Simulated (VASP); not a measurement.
# KClO2 (Cmcm) in VASP: further runs

The runs below take KClO2 through single point, with PBE.

Program: VASP 6.6.1. These are calculated values, not measurements. Logs are shortened: lines on timing, memory, paths and dates and some standing lists are left out, and cuts for length are marked.

### Step 1. The structure

Symmetry: Cmcm, No. 63, orthorhombic system. The conventional cell has a = 6.145 Å, b = 6.380 Å, c = 7.375 Å, α = 90.00°, β = 90.00°, γ = 90.00°. K (site symmetry 2/m) is surrounded by 8 O at 2.81 to 3.05 Å. Around Cl (site symmetry m2m) lie 2 O at 1.57 Å. Around O (site symmetry m) lie 1 Cl at 1.57 Å.

### Step 2. Single point, PBE

The input, INCAR:

```
SYSTEM = KClO2
PREC = Accurate
ENCUT = 520
EDIFF = 1E-6
ISMEAR = 0
SIGMA = 0.1
LREAL = .False.
LASPH = .True.
NELM = 100
ALGO = Normal
ISIF = 2
LWAVE = .False.
LCHARG = .False.
GGA = PE
NBANDS = 38
```

The input, KPOINTS:

```
Automatic mesh
0
Gamma
  6 6 4
  0 0 0
```

The input, POSCAR:

```
KClO2
1.0
    3.0723000000     -3.1899000000      0.0000000000
    3.0723000000      3.1899000000      0.0000000000
    0.0000000000      0.0000000000      7.3755000000
K Cl O
2 2 4
Cartesian
    0.0000000000      0.0000000000      3.6877500000
    0.0000000000      0.0000000000      0.0000000000
    3.0723000000      0.2002619220      5.5316250000
    3.0723000000     -0.2002619220      1.8438750000
    4.3399309800     -1.1183789400      1.8438750000
    1.8046690200      1.1183789400      5.5316250000
    4.3399309800      1.1183789400      5.5316250000
    1.8046690200     -1.1183789400      1.8438750000
```

Potentials or basis: VASP PAW PBE potentials, release 64 (K_sv, Cl, O).

On the command line:

```bash
cat potpaw_PBE.64/K_sv/POTCAR potpaw_PBE.64/Cl/POTCAR potpaw_PBE.64/O/POTCAR > POTCAR
mpirun -np 1 vasp_std > vasp.out
```

OUTCAR:

```text
SYSTEM = KClO2
   PREC = Accurate
   ENCUT = 520
   EDIFF = 1E-6
   ISMEAR = 0
   LREAL = .False.
   LASPH = .True.
   NELM = 100
   ISIF = 2
   GGA = PE

 ion  position               nearest neighbor table
   1  0.000  0.000  0.500-   5 2.81   6 2.81   7 2.81   8 2.81   2 3.69   2 3.69
   2  0.000  0.000  0.000-   5 2.81   6 2.81   7 2.81   8 2.81   1 3.69   1 3.69
   3  0.469  0.531  0.750-   6 1.57   7 1.57
   4  0.531  0.469  0.250-   5 1.57   8 1.57
   5  0.882  0.531  0.250-   4 1.57   2 2.81   1 2.81
   6  0.118  0.469  0.750-   3 1.57   2 2.81   1 2.81
   7  0.531  0.882  0.750-   3 1.57   2 2.81   1 2.81
   8  0.469  0.118  0.250-   4 1.57   2 2.81   1 2.81

  LATTYP: Found a base centered orthorhombic cell.
 ALAT       =     6.1446000000
 B/A-ratio  =     1.0382775120
 C/A-ratio  =     1.2003222342

  Lattice vectors:

 A1 = (   3.0723000000,  -3.1899000000,   0.0000000000)
 A2 = (   3.0723000000,   3.1899000000,   0.0000000000)
 A3 = (   0.0000000000,   0.0000000000,   7.3755000000)

Analysis of symmetry for initial positions (statically):
=====================================================================
 Subroutine PRICEL returns:
 Original cell was already a primitive cell.

 Routine SETGRP: Setting up the symmetry group for a
 base centered orthorhombic supercell.

 Subroutine GETGRP returns: Found  8 space group operations
 (whereof  4 operations were pure point group operations)
 out of a pool of  8 trial point group operations.

The static configuration has the point symmetry C_2h.
 The point group associated with its full space group is D_2h.

Analysis of symmetry for dynamics (positions and initial velocities):
=====================================================================
 Subroutine PRICEL returns:
 Original cell was already a primitive cell.

 Routine SETGRP: Setting up the symmetry group for a
 base centered orthorhombic supercell.

 Subroutine GETGRP returns: Found  8 space group operations
 (whereof  4 operations were pure point group operations)
 out of a pool of  8 trial point group operations.

The dynamic configuration has the point symmetry C_2h.
 The point group associated with its full space group is D_2h.

 Subroutine INISYM returns: Found  8 space group operations
 (whereof  4 operations are pure point group operations),
 and found     1 'primitive' translations

----------------------------------------------------------------------------------------

                                     Primitive cell

  volume of cell :     144.5647

  direct lattice vectors                    reciprocal lattice vectors
     3.072300000 -3.189900000  0.000000000     0.162744524 -0.156744726  0.000000000
     3.072300000  3.189900000  0.000000000     0.162744524  0.156744726  0.000000000
     0.000000000  0.000000000  7.375500000     0.000000000  0.000000000  0.135584028

  length of vectors
     4.428824822  4.428824822  7.375500000     0.225952847  0.225952847  0.135584028

  position of ions in fractional coordinates (direct lattice)
     0.000000000  0.000000000  0.500000000
     0.000000000  0.000000000  0.000000000
     0.468610000  0.531390000  0.750000000
     0.531390000  0.468610000  0.250000000
     0.881600000  0.531000000  0.250000000
     0.118400000  0.469000000  0.750000000
     0.531000000  0.881600000  0.750000000
     0.469000000  0.118400000  0.250000000

  ion indices of the primitive-cell ions
   primitive index   ion index
                 1           1
                 2           2
                 3           3
                 4           4
                 5           5
                 6           6
                 7           7
                 8           8

----------------------------------------------------------------------------------------

 KPOINTS: Automatic mesh

Automatic generation of k-mesh.
 Grid dimensions read from file:
 generate k-points for:    6    6    4

 Generating k-lattice:

  Cartesian coordinates                     Fractional coordinates (reciprocal lattice)
     0.027124087 -0.026124121  0.000000000     0.166666667 -0.000000000  0.000000000
     0.027124087  0.026124121  0.000000000    -0.000000000  0.166666667  0.000000000
     0.000000000  0.000000000  0.033896007     0.000000000  0.000000000  0.250000000

  Length of vectors
     0.037658808  0.037658808  0.033896007

  Shift w.r.t. Gamma in fractional coordinates (k-lattice)
     0.000000000  0.000000000  0.000000000

 Subroutine IBZKPT returns following result:
 ===========================================

 Found     39 irreducible k-points:

 Following reciprocal coordinates:
            Coordinates               Weight
  0.000000  0.000000  0.000000      1.000000
  0.166667  0.000000  0.000000      4.000000
  0.333333  0.000000  0.000000      4.000000
  0.500000 -0.000000  0.000000      2.000000
  0.166667  0.166667  0.000000      2.000000
  0.333333  0.166667  0.000000      4.000000
[... 16 lines left out ...]
  0.333333  0.333333  0.250000      4.000000
  0.500000  0.333333  0.250000      8.000000
 [... further k-points ...]
   k-points           NKPTS =     39   k-points in BZ     NKDIM =     39   number of bands    NBANDS=     38
   number of dos      NEDOS =    301   number of ions     NIONS =      8
   total plane-waves  NPLWV =  72576
   dimension x,y,z NGX =    36 NGY =   36 NGZ =   56
   dimension x,y,z NGXF=    72 NGYF=   72 NGZF=  112
   ions per type =               2   2   4
   NGX,Y,Z   is equivalent  to a cutoff of  13.51, 13.51, 12.62 a.u.
   NGXF,Y,Z  is equivalent  to a cutoff of  27.03, 27.03, 25.25 a.u.
 SYSTEM =  KClO2
   PREC   = accura    normal or accurate (medium, high low for compatibility)
   ISTART =      0    job   : 0-new  1-cont  2-samecut
   ICHARG =      2    charge: 1-file 2-atom 10-const
   ISPIN  =      1    spin polarized calculation?
   LNONCOLLINEAR =      F non collinear calculations
   LSORBIT =      F    spin-orbit coupling
   LASPH  =      T    aspherical Exc in radial PAW
   ENCUT  =  520.0 eV  38.22 Ry    6.18 a.u.   8.23  8.23 13.71*2*pi/ulx,y,z
   NELM   =    100;   NELMIN=  2; NELMDL= -5     # of ELM steps
   EDIFF  = 0.1E-05   stopping-criterion for ELM
   LREAL  =      F    real-space projection
   EDIFFG = 0.1E-04   stopping-criterion for IOM
   NSW    =      0    number of steps for IOM
   IBRION =     -1    ionic relax: 0-MD 1-quasi-New 2-CG
   NFREE  =      0    steps in history (QN), initial steepest desc. (CG)
   ISIF   =      2    stress and relaxation
   ISYM   =      2    0-nonsym 1-usesym 2-fastsym
   POTIM  = 0.5000    time-step for ionic-motion
   TEBEG  =    0.0;   TEEND  =   0.0 temperature during run
   PSTRESS=    0.0 pullay stress
   NELECT =      56.0000    total number of electrons
   NUPDOWN=      -1.0000    fix difference up-down
   EMIN   =  10.00;   EMAX   =-10.00  energy-range for DOS
   EFERMI =   0.00;   METHOD = LEGACY
   ISMEAR =     0;   SIGMA  =   0.10  broadening in eV -4-tet -1-fermi 0-gaus
   EFERMI_NEDOS =   21; number of points for ismear=-14 and -15
   IALGO  =     38    algorithm
   IMIX   =      4    mixing-type and parameters
     AMIX     =   0.40;   BMIX     =  1.00
     AMIX_MAG =   1.60;   BMIX_MAG =  1.00
  volume/ion in A,a.u.               =      18.07       121.95
  Fermi-wavevector in a.u.,A,eV,Ry     =   1.193393  2.255186 19.377236  1.424187
  Thomas-Fermi vector in A             =   2.329408
   LORBIT       =      0    0 simple, 1 ext, 2 COOP (PROOUT), +10 PAW based schemes
   GGA     = PE    functional components
   LHFCALC =     F    Hartree Fock is set to
   AEXX    =    0.0000 exact exchange contribution
   IVDW    =     0    specifies the selected vdW correction
   LEPSILON=     F    determine dielectric tensor
   LRPA    =     F    only Hartree local field effects (RPA)
 non-spin polarized calculation
 Gauss-broadening in eV      SIGMA  =   0.10
  energy-cutoff  :      520.00
  volume of cell :      144.56
 maximum number of plane-waves:      3920
 NGX is ok and might be reduce to    36
   NGX = 17   NGY = 17   NGZ = 27

 number of electron      55.9999991 magnetization

 Free energy of the ion-electron system (eV)
  ---------------------------------------------------
  ext. energy  EPLUGINS =         0.00000000
  ---------------------------------------------------
  free energy    TOTEN  =       -31.10487522 eV

  energy without entropy =      -31.10487522  energy(sigma->0) =      -31.10487522

 E-fermi :   2.1628     XC(G=0):  -8.6236

 val. band max:        1.7554776554   @ k =   0.0000   0.0000   0.0000
 cond. band min:       4.0681256950   @ k =   0.5000   0.5000   0.0000
 fundamental gap:      2.3126480396
 Fermi energy:         2.1627779809

 k-point     1 :       0.0000    0.0000    0.0000
  band No.  band energies     occupation
      1     -27.6479      2.00000
      2     -27.6129      2.00000
      3     -21.6480      2.00000
      4     -21.6287      2.00000
      5     -18.0568      2.00000
      6     -18.0567      2.00000
[... 30 lines left out ...]
     37       9.1683      0.00000
     38       9.4176      0.00000

 k-point     2 :       0.1667    0.0000    0.0000
  band No.  band energies     occupation
      1     -27.6462      2.00000
      2     -27.6121      2.00000
      3     -21.6359      2.00000
      4     -21.6112      2.00000
      5     -18.0850      2.00000
      6     -18.0745      2.00000
[... 30 lines left out ...]
     37       9.1567      0.00000
     38       9.3770      0.00000
[... 859 lines left out ...]
     37       9.4089      0.00000
     38       9.7476      0.00000

 k-point    24 :       0.5000    0.3333    0.2500
  band No.  band energies     occupation
      1     -27.6329      2.00000
      2     -27.6115      2.00000
      3     -21.5414      2.00000
      4     -21.5229      2.00000
      5     -18.2146      2.00000
      6     -18.1905      2.00000
[... 30 lines left out ...]
     37       9.6356      0.00000
     38      10.0859      0.00000

 [... further k-points ...]

------------------------ aborting loop because EDIFF is reached ----------------------------------------

  FORCE on cell =-STRESS in cart. coord.  units (eV):
  Direction    XX          YY          ZZ          XY          YZ          ZX
  --------------------------------------------------------------------------------------
  -------------------------------------------------------------------------------------
  Total        3.7743749      2.4744248      1.1090065      0.0000000      0.0000000      0.0000000
  in kB       41.8305390     27.4234877     12.2908667      0.0000000      0.0000000      0.0000000
  external PRESSURE =      27.1816312 kB  Pullay stress =       0.0000000 kB

 VOLUME and BASIS-vectors are now :
 -----------------------------------------------------------------------------
  energy-cutoff  :      520.00
  volume of cell :      144.56
      direct lattice vectors                 reciprocal lattice vectors
     3.072300000 -3.189900000  0.000000000     0.162744524 -0.156744726  0.000000000
     3.072300000  3.189900000  0.000000000     0.162744524  0.156744726  0.000000000
     0.000000000  0.000000000  7.375500000     0.000000000  0.000000000  0.135584028

 POSITION                                       TOTAL-FORCE (eV/Angst)
 -----------------------------------------------------------------------------------
      0.00000      0.00000      3.68775         0.000000     -0.000000      0.000000
      0.00000      0.00000      0.00000         0.000000     -0.000000      0.000000
      3.07230      0.20026      5.53163         0.000000     -0.648464      0.000000
      3.07230     -0.20026      1.84387         0.000000      0.648464      0.000000
      4.33993     -1.11838      1.84387         0.516620     -0.316700      0.000000
      1.80467      1.11838      5.53163        -0.516620      0.316700     -0.000000
      4.33993      1.11838      5.53163         0.516620      0.316700     -0.000000
      1.80467     -1.11838      1.84387        -0.516620     -0.316700      0.000000
 -----------------------------------------------------------------------------------
    total drift:                                0.000000     -0.000000      0.000000

  FREE ENERGIE OF THE ION-ELECTRON SYSTEM (eV)
  ---------------------------------------------------
  free  energy   TOTEN  =       -31.1048752182 eV

  energy  without entropy=      -31.1048752182  energy(sigma->0) =      -31.10487522
```

Wall time 86 s (1 thread of Intel Xeon 6975P-C (Granite Rapids), shared host); peak memory 0.34 GiB.

What came out:

```yaml
Free_energy: -31.1049 eV
Pressure: 2.7 GPa
Largest_force: 0.648 eV/Å
Band_gap_on_the_k_mesh: 2.31 eV, indirect (least direct gap 3.03 eV)
```

Forces on the atoms (eV/Å):
```
K    0.000  0.000  0.000
K    0.000  0.000  0.000
Cl   0.000 -0.648  0.000
Cl   0.000  0.648  0.000
O    0.517 -0.317  0.000
O   -0.517  0.317  0.000
O    0.517  0.317  0.000
O   -0.517 -0.317  0.000
```

Levels at points of the mesh, in eV from the valence-band top:
```tsv
k point	band 26	band 27	band 28	band 29	band 30	band 31
(0.00, 0.00, 0.00)	-2.81	-0.48	0.00	3.29	4.58	4.87
(0.50, 0.00, 0.00)	-2.73	-0.55	-0.46	2.57	3.02	4.27
(0.50, 0.50, 0.00)	-2.46	-0.87	-0.76	2.31	2.46	2.50
(0.00, 0.00, 0.50)	-2.92	-0.25	-0.25	3.98	3.98	4.93
(0.50, 0.00, 0.50)	-2.83	-0.56	-0.56	2.83	2.83	4.43
(0.50, 0.50, 0.50)	-2.50	-0.86	-0.86	2.42	2.42	2.51
```

### Step 3. Single point, PBE

The input, run.py:

```python
from ase.calculators.vasp import Vasp
from ase.dft.bandgap import bandgap
from ase.io import read

atoms = read('KClO2.cif', primitive_cell=True, subtrans_included=False)
calc = Vasp(
    directory='calc',
    xc='pbe',
    pp='PBE',
    setups='recommended',
    prec='Accurate',
    encut=520,
    ediff=1e-06,
    ismear=0,
    sigma=0.1,
    lreal=False,
    lasph=True,
    nelm=60,
    algo='Normal',
    isif=2,
    lwave=False,
    lcharg=False,
    kpts=[6, 6, 4],
    gamma=True,
    nbands=38,
)
atoms.calc = calc

print('energy (eV):', atoms.get_potential_energy())
print('free energy (eV):', atoms.get_potential_energy(force_consistent=True))
print('forces (eV/A):')
print(atoms.get_forces())
print('stress (eV/A^3, Voigt):', atoms.get_stress())
print('Fermi level (eV):', calc.get_fermi_level())
gap, top, bottom = bandgap(calc)
print('band gap (eV):', gap, 'from (spin, k, band)', top, 'to', bottom)
```

The input, KClO2.cif:

```cif
data_KClO2
_cell_length_a 6.14460000
_cell_length_b 6.37980000
_cell_length_c 7.37550000
_cell_angle_alpha 90.00000000
_cell_angle_beta 90.00000000
_cell_angle_gamma 90.00000000
_space_group_name_H-M_alt 'Cmcm'
_space_group_name_Hall '-C 2c 2'
_space_group_IT_number 63
loop_
_space_group_symop_operation_xyz
'x,y,z'
'-x,-y,-z'
'-x,-y,z+1/2'
'x,y,-z+1/2'
'x,-y,-z'
'-x,y,z'
'-x,y,-z+1/2'
'x,-y,z+1/2'
'x+1/2,y+1/2,z'
'-x+1/2,-y+1/2,-z'
'-x+1/2,-y+1/2,z+1/2'
'x+1/2,y+1/2,-z+1/2'
'x+1/2,-y+1/2,-z'
'-x+1/2,y+1/2,z'
'-x+1/2,y+1/2,-z+1/2'
'x+1/2,-y+1/2,z+1/2'
loop_
_atom_site_label
_atom_site_type_symbol
_atom_site_symmetry_multiplicity
_atom_site_Wyckoff_symbol
_atom_site_fract_x
_atom_site_fract_y
_atom_site_fract_z
_atom_site_occupancy
K1 K 4 a 0.0000000000 0.0000000000 0.5000000000 1
Cl1 Cl 4 c 0.5000000000 0.0313900000 0.7500000000 1
O1 O 8 g 0.7063000000 0.8247000000 0.2500000000 1
```

Potentials or basis: VASP PAW PBE potentials, release 64 (Cl, O, K_sv).

On the command line:

```bash
python run.py
```

It took 91 s on 1 thread of Intel Xeon 6975P-C (Granite Rapids), shared host; peak memory 0.35 GiB.

The run converged. Its results:

```yaml
Free_energy: -31.1049 eV
Pressure: 2.7 GPa
Largest_force: 0.648 eV/Å
Band_gap_on_the_k_mesh: 2.31 eV, indirect (least direct gap 3.03 eV)
```

Forces on the atoms (eV/Å):
```
Cl   0.000  0.648  0.000
O    0.517 -0.317  0.000
O   -0.517 -0.317  0.000
K    0.000  0.000  0.000
K    0.000  0.000  0.000
Cl   0.000 -0.648  0.000
O   -0.517  0.317  0.000
O    0.517  0.317  0.000
```

Stress tensor (GPa, compression positive):
```
4.18 0.00 0.00
0.00 2.74 0.00
0.00 0.00 1.23
```

Levels at points of the mesh, in eV from the valence-band top:
```tsv
k point	band 24	band 25	band 26	band 27	band 28	band 29	band 30	band 31	band 32	band 33
(0.00, 0.00, 0.00)	-3.04	-2.82	-2.81	-0.48	0.00	3.29	4.58	4.87	5.01	5.17
(0.50, 0.00, 0.00)	-2.96	-2.92	-2.73	-0.55	-0.46	2.57	3.02	4.27	4.46	6.13
(0.50, 0.50, 0.00)	-3.00	-2.55	-2.46	-0.87	-0.76	2.31	2.46	2.50	2.52	5.06
(0.00, 0.00, 0.50)	-2.98	-2.92	-2.92	-0.25	-0.25	3.98	3.98	4.93	4.93	5.48
(0.50, 0.00, 0.50)	-3.07	-2.83	-2.83	-0.56	-0.56	2.83	2.83	4.43	4.43	6.55
(0.50, 0.50, 0.50)	-3.13	-2.50	-2.50	-0.86	-0.86	2.42	2.42	2.51	2.51	6.20
```

### Step 4. For comparison

An earlier run on the cell as given: functional PBE; potentials or basis VASP PAW PBE potentials, release 64 (K_sv, Cl, O); cutoff 520 eV; k mesh 6 × 6 × 4; occupations fermi-dirac, width 0.05 eV; no spin polarisation.

* Pressure: 2.7 GPa
* Largest force: 0.648 eV/Å
* Band gap on the k mesh: 2.31 eV, indirect (least direct gap 3.03 eV)

### Step 5. Summary

| potentials or basis | smearing | gap on the mesh (eV) | pressure (GPa) | largest force (eV/Å) |
| --- | --- | --- | --- | --- |
| VASP PAW PBE potentials, release 64 (K_sv, Cl, O) | gaussian 0.1 eV | 2.31 | 2.7 | 0.65 |
| VASP PAW PBE potentials, release 64 (Cl, O, K_sv) | gaussian 0.1 eV | 2.31 | 2.7 | 0.65 |
| VASP PAW PBE potentials, release 64 (K_sv, Cl, O) | fermi-dirac 0.05 eV | 2.31 | 2.7 | 0.65 |

Alike in all rows: task single point; level PBE; no spin polarisation; cell as given; k mesh 6 × 6 × 4; cutoff (eV) 520.

Total energies depend on the potentials used, so only differences within one code and one set of settings carry meaning.
